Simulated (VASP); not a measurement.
# CrClO₂F: constrained RPA: how the levels kept from screening move one pair's Coulomb integrals

CrClO₂F, molecule in box, 5 atoms in the cell. PBE, constrained RPA for the effective Coulomb interaction; PAW potentials O_GW, Cr_sv_GW, F_GW, Cl_GW (PBE set).

Room added around the molecule (Å): 8; Target states: HOMO and LUMO; Empty bands asked for: 358; Cutoff of the response function (eV): 80.

## Input

INCAR.step1:
```
SYSTEM = CrClO2F
ENCUT = 490
PREC = Accurate
ISMEAR = -1
SIGMA = 0.02
LASPH = .True.
EDIFF = 1E-7
GGA = PE
ALGO = Normal
NELM = 150
LWAVE = .True.
LCHARG = .False.
```

INCAR.step2, as INCAR.step1 but for:
```
- NELM = 150
+ NELM = 40
+ NELMIN = 12
+ NBANDS = 378
+ LOPTICS = .True.
```

INCAR.step3:
```
SYSTEM = CrClO2F
ENCUT = 490
PREC = Accurate
ISMEAR = -1
SIGMA = 0.02
LASPH = .True.
GGA = PE
ALGO = CRPA
NBANDS = 380
ENCUTGW = 80
PRECFOCK = Fast
LOCALIZED_BASIS = BLOCH
LWAVE = .False.
LCHARG = .False.
NTARGET_STATES = 20 21
```

INCAR.step4, as INCAR.step3 but for:
```
+ NCRPA_BANDS = 20 21
```

INCAR.step5 to INCAR.step6 change the same tag again: NCRPA_BANDS = 19 20 21 22, 18 19 20 21 22 23.

KPOINTS:
```
k-points
0
Gamma
  1 1 1
```

POSCAR:
```
CrClO2F
1.0
   10.5500000000      0.0000000000      0.0000000000
    0.0000000000     10.7400000000      0.0000000000
    0.0000000000      0.0000000000     10.5100000000
O Cr F Cl
2 1 1 1
Direct
    0.4564502300      0.4012942200      0.6193958200
    0.6209715600      0.3788919900      0.4506898100
    0.4896066300      0.4328864000      0.4808610800
    0.3790284400      0.3723184400      0.3806041800
    0.4971801000      0.6276815600      0.4612987600
```

Commands (each step's output is kept before the next begins):
```
cat potpaw_PBE.64/O_GW/POTCAR potpaw_PBE.64/Cr_sv_GW/POTCAR potpaw_PBE.64/F_GW/POTCAR potpaw_PBE.64/Cl_GW/POTCAR > POTCAR
cp INCAR.step1 INCAR
mpirun -np 4 vasp_std > vasp.out
cp INCAR.step2 INCAR
mpirun -np 4 vasp_std > vasp.out
cp INCAR.step3 INCAR
mpirun -np 4 vasp_std > vasp.out
rm WFULL*.tmp
cp INCAR.step4 INCAR
mpirun -np 4 vasp_std > vasp.out
rm WFULL*.tmp
cp INCAR.step5 INCAR
mpirun -np 4 vasp_std > vasp.out
rm WFULL*.tmp
cp INCAR.step6 INCAR
mpirun -np 4 vasp_std > vasp.out
```

## Result

- Smallest screened Coulomb mean in the table (eV): 7.44
- Largest (eV): 7.48

The same integrals with different levels kept from screening:

| Transitions left out of the screening | Number of target states | Screened Coulomb mean (eV) | Screened exchange between states (eV) | Bare exchange between states (eV) |
|---|---|---|---|---|
| nothing | 2 | 7.44 | 0.17 | 0.51 |
| HOMO and LUMO (bands 20 to 21) | 2 | 7.44 | 0.18 | 0.51 |
| HOMO-1 to LUMO+1 (bands 19 to 22) | 2 | 7.47 | 0.18 | 0.51 |
| HOMO-2 to LUMO+2 (bands 18 to 23) | 2 | 7.48 | 0.19 | 0.51 |

Target levels:

| Band | Energy (eV) | Occupation |
|---|---|---|
| 20 | -7.95 | 1.00 |
| 21 | -5.14 | 0.00 |

VASP 6.6.1 took 214 s on 4 cores (AMD EPYC 9R45 (Zen 5)), a shared host.
